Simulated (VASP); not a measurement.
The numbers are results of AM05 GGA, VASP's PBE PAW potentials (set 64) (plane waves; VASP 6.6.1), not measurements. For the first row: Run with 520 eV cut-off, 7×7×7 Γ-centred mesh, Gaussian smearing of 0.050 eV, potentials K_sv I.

| system | energy (eV/atom) |
|---|---|
| KI (rock salt) | -2.7369 |
| K atom | -0.2195 |
| I atom | -0.1683 |

Atoms are spin-polarised in a large box without symmetry, with the spin fixed by Hund's rule, and may not be in the lowest state of each functional; no zero-point energy is added.  Spin-orbit coupling is left out, which shifts such energies by up to tenths of an eV for the heavy elements here.

Problem. What is the cohesive energy per atom of KI?

Solution. The references average (1×(-0.2195) + 1×(-0.1683))/2 = -0.1939 eV, so the cohesive energy is -0.1939 − (-2.7369) = 2.543 eV/atom.
